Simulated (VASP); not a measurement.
Level of theory: AM05 GGA, VASP's PBE PAW potentials (set 64) (plane waves; VASP 6.6.1).

VASP ran on this input.

### INCAR
```
! general
SYSTEM =GaSb
PREC   =Accurate
ENCUT  =520   ! plane-wave cut-off (eV)
LREAL  =.FALSE.   ! projection in real space or not
LASPH  =.TRUE.   ! aspherical one-centre terms

! electronic loop
EDIFF  =1E-7   ! SCF stop (eV)
NELM   =100
ALGO   =Normal   ! blocked Davidson
LMAXMIX=4   ! l cut-off of mixed one-centre charges

! smearing
ISMEAR =1   ! Methfessel-Paxton
SIGMA  =0.1

! functional
GGA    =AM

! ions
ISIF   =2   ! forces and stress, cell fixed

! output
LWAVE  =.FALSE.
LCHARG =.FALSE.
```

POSCAR:
```
GaSb
1
    0.0000000000     3.1259191808     3.1259191808
    3.1259191808     0.0000000000     3.1259191808
    3.1259191808     3.1259191808     0.0000000000
Ga Sb
1 1
Direct
  0.0000000000   0.0000000000   0.0000000000
  0.2500000000   0.2500000000   0.2500000000
```

### KPOINTS
```
kpoints
0
gamma
 10 10 10
0 0 0
```

POTCAR, in this order: Ga_d Sb (PBE.64 set). Program: vasp_std.

What VASP printed:

**OSZICAR**
```
       N       E                     dE             d eps       ncg     rms          rms(c)
DAV:   1     0.753884916534E+02    0.75388E+02   -0.88136E+03  1238   0.166E+03
DAV:   2    -0.209644315440E+01   -0.77485E+02   -0.74815E+02  1327   0.298E+02
DAV:   3    -0.757860128237E+01   -0.54822E+01   -0.54437E+01  1507   0.714E+01
DAV:   4    -0.767735621569E+01   -0.98755E-01   -0.98724E-01  1371   0.105E+01
DAV:   5    -0.768040568514E+01   -0.30495E-02   -0.30494E-02  1642   0.163E+00    0.278E+00
DAV:   6    -0.762784628013E+01    0.52559E-01   -0.86778E-02  1641   0.531E+00    0.164E+00
DAV:   7    -0.761317674454E+01    0.14670E-01   -0.42953E-02  1467   0.202E+00    0.349E-01
DAV:   8    -0.761457799509E+01   -0.14013E-02   -0.58703E-03  1422   0.102E+00    0.778E-02
DAV:   9    -0.761535687937E+01   -0.77888E-03   -0.10017E-03  1347   0.257E-01    0.316E-02
DAV:  10    -0.761547149971E+01   -0.11462E-03   -0.15161E-04  1415   0.721E-02    0.940E-03
DAV:  11    -0.761548849774E+01   -0.16998E-04   -0.30166E-05  1342   0.417E-02    0.449E-03
DAV:  12    -0.761549045382E+01   -0.19561E-05   -0.57963E-06  1297   0.165E-02    0.252E-03
DAV:  13    -0.761549031674E+01    0.13708E-06   -0.21540E-07  1347   0.334E-03    0.228E-04
DAV:  14    -0.761549035102E+01   -0.34276E-07   -0.41419E-08   961   0.145E-03
   1 F= -.76154904E+01 E0= -.76155598E+01  d E =0.208454E-03
```

**OUTCAR**
```
------------------------ aborting loop because EDIFF is reached ----------------------------------------
  FORCE on cell =-STRESS in cart. coord.  units (eV):
  Direction    XX          YY          ZZ          XY          YZ          ZX
  --------------------------------------------------------------------------------------
  Total       -0.9739883     -0.9739883     -0.9739883      0.0000000      0.0000000      0.0000000
  in kB      -25.5447177    -25.5447177    -25.5447177      0.0000000      0.0000000      0.0000000
  external PRESSURE =     -25.5447177 kB  Pullay stress =       0.0000000 kB
  volume of cell :       61.09
      direct lattice vectors                 reciprocal lattice vectors
     0.000000000  3.125919181  3.125919181    -0.159952952  0.159952952  0.159952952
     3.125919181  0.000000000  3.125919181     0.159952952 -0.159952952  0.159952952
     3.125919181  3.125919181  0.000000000     0.159952952  0.159952952 -0.159952952
  FREE ENERGIE OF THE ION-ELECTRON SYSTEM (eV)
  ---------------------------------------------------
  free  energy   TOTEN  =        -7.6154903510 eV

  energy  without entropy=       -7.6156988045  energy(sigma->0) =       -7.61555984
```
(Selected blocks of OUTCAR.)

File OUTCAR:
```
 val. band max:        4.0051117554   @ k =   0.1000   0.0000   0.0000

 cond. band min:       4.1582626041   @ k =   0.0000   0.0000   0.0000


 Fermi energy:         4.1475152613

 k-point     1 :       0.0000    0.0000    0.0000
  band No.  band energies     occupation
      1     -10.7663      2.00000
      2     -10.7663      2.00000
      3     -10.7663      2.00000
      4     -10.7266      2.00000
      5     -10.7266      2.00000
      6      -6.8935      2.00000
      7       3.7323      2.00000
      8       4.1583      0.81926
      9       4.1583      0.81925
     10       4.1583      0.81925
     11       6.9483      0.00000
     12       6.9483      0.00000
     13       6.9483      0.00000

 k-point     2 :       0.1000    0.0000    0.0000
  band No.  band energies     occupation
      1     -10.7684      2.00000
      2     -10.7654      2.00000
      3     -10.7654      2.00000
      4     -10.7267      2.00000
      5     -10.7267      2.00000
      6      -6.7990      2.00000
      7       2.4608      2.00000
      8       4.0051      2.06172
      9       4.0051      2.06172
     10       4.8858     -0.00000
     11       7.1629      0.00000
     12       7.1629      0.00000
     13       7.2678      0.00000

 k-point     3 :       0.2000    0.0000    0.0000
  band No.  band energies     occupation
      1     -10.7737      2.00000
      2     -10.7631      2.00000
      3     -10.7631      2.00000
      4     -10.7268      2.00000
      5     -10.7268      2.00000
      6      -6.5249      2.00000
      7       0.9419      2.00000
      8       3.6843      2.00000
      9       3.6843      2.00000
     10       4.9255     -0.00000
     11       7.5872      0.00000
     12       7.5873      0.00000
     13       8.3743      0.00000

 k-point     4 :       0.3000    0.0000    0.0000
  band No.  band energies     occupation
      1     -10.7802      2.00000
      2     -10.7604      2.00000
      3     -10.7604      2.00000
...
```

Unless said otherwise, spin-orbit coupling is left out, though it shifts the bands of the heavy elements here.

The compound is GaSb in the zinc blende structure. This cell is one point of a volume scan, at 1.06 of the reference volume. The band edges that VASP prints here don't enclose a gap: the threefold level at Γ is partly filled, and the single level that should be the conduction band minimum lies below it. The run thus gives an inverted, gapless state, whereas real GaSb at its equilibrium volume is a semiconductor.
